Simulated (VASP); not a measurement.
VASP runs on Bi (space group R-3m) share one base input (PBE GGA, plane waves, VASP's PBE PAW potentials (set 64)) and change the settings named in each case.

File KPOINTS:
```
Automatic
0
Gamma
6 6 6
0 0 0
```

POSCAR:
```
Bi
1
    4.1658200000    -2.2750000000     0.0000000000
    4.1658200000     2.2750000000     0.0000000000
    2.9234170000     0.0000000000     3.7394270000
Bi
2
Direct
  0.2340000000   0.2340000000   0.2340000000
  0.7660000000   0.7660000000   0.7660000000
```

### INCAR
```
# general
SYSTEM  = Bi
PREC    = Accurate
ENCUT   = 300
LREAL   = .False.
LASPH   = .True.

# electronic loop
EDIFF   = 1E-6
NELM    = 100
ALGO    = Normal
LMAXMIX = 4

# smearing
ISMEAR  = -1
SIGMA   = 0.1

# functional
GGA     = PE

# ions
ISIF    = 2

# output
LWAVE   = .False.
LCHARG  = .False.
```

POTCAR, in this order: Bi_d (PBE.64 set). Program: vasp_std.

```tsv
change	E(σ→0) (eV/atom)	pressure (GPa)	largest force (eV/Å)	−TS (eV)
base run	-3.8919	1.13	0.079	-0.0099
GGA = PS	-4.3114	…	…	…
GGA_COMPAT = .FALSE., LNONCOLLINEAR = .TRUE., LSORBIT = .TRUE., MAGMOM = 0.0 0.0 0.0 0.0 0.0 0.0, program vasp_ncl	-4.6892	…	…	…
KPOINTS 4×4×4 Γ-centred mesh	-3.9093	0.95	0.057	-0.0209
```

Question: Complete the blanks.

Answer: 
- GGA_COMPAT = .FALSE., LNONCOLLINEAR = .TRUE., LSORBIT = .TRUE., MAGMOM = 0.0 0.0 0.0 0.0 0.0 0.0, program vasp_ncl, pressure (GPa): 1.99
- GGA_COMPAT = .FALSE., LNONCOLLINEAR = .TRUE., LSORBIT = .TRUE., MAGMOM = 0.0 0.0 0.0 0.0 0.0 0.0, program vasp_ncl, largest force (eV/Å): 0.076
- GGA_COMPAT = .FALSE., LNONCOLLINEAR = .TRUE., LSORBIT = .TRUE., MAGMOM = 0.0 0.0 0.0 0.0 0.0 0.0, program vasp_ncl, −TS (eV): -0.0136
- GGA = PS, pressure (GPa): -1.27
- GGA = PS, largest force (eV/Å): 0.006
- GGA = PS, −TS (eV): -0.0100

Energies of different potentials or functionals have different zeros.  Unless said otherwise, spin-orbit coupling is left out, though it shifts the bands of the heavy elements here. At 300 eV the pressure can carry a Pulay error. Forces and −TS are not converged with the k-mesh: from 4×4×4 to 6×6×6 the forces on the atoms change sign and −TS roughly halves, so small differences in them between the rows mean little.

Left out are runs that ran out of time, are held back, or changed the cell or the kind of run, fixed moments of cells without a moment, rows past the twelfth, gaps on odd meshes, pressures of charged cells and columns that move by less than the noise.

The structure is a typed Bi crystal (R-3m). The cell was not relaxed at this level, forces remain on its atoms.
